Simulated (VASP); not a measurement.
```xyz
3
Lattice="0.0000 2.3562 2.3562 2.3562 0.0000 2.3562 2.3562 2.3562 0.0000" Properties=species:S:1:pos:R:3 pbc="T T T"
Li     1.2981     1.2281     1.1781
Li     3.5343     3.5343     3.5343
O      0.0000     0.0000     0.0000
```

The numbers are results of PBE GGA, VASP's PBE PAW potentials (set 64) (plane waves; VASP 6.6.1), not measurements. Run with 520 eV cut-off, 6×6×6 Γ-centred mesh, Gaussian smearing of 0.050 eV, potentials Li_sv O.

Q: The ions are relaxed. Give the cell that the relaxation ends in.

A: 
```xyz
3
Lattice="0.0000 2.3562 2.3562 2.3562 0.0000 2.3562 2.3562 2.3562 0.0000" Properties=species:S:1:pos:R:3 pbc="T T T"
Li     1.2172     1.1944     1.1785
Li     3.5748     3.5512     3.5343
O      0.0403     2.3730     2.3558
```
Space group Fm-3m (225), at a tolerance of 0.03 Å.

Q: How much energy does the relaxation gain?

A: The energy (σ→0) changes by -11.7 meV/atom, in 7 ionic steps.

The compound is Li2O in the antifluorite structure. In the starting cell atoms are displaced from their ideal sites. This run relaxes the ions in a fixed cell.
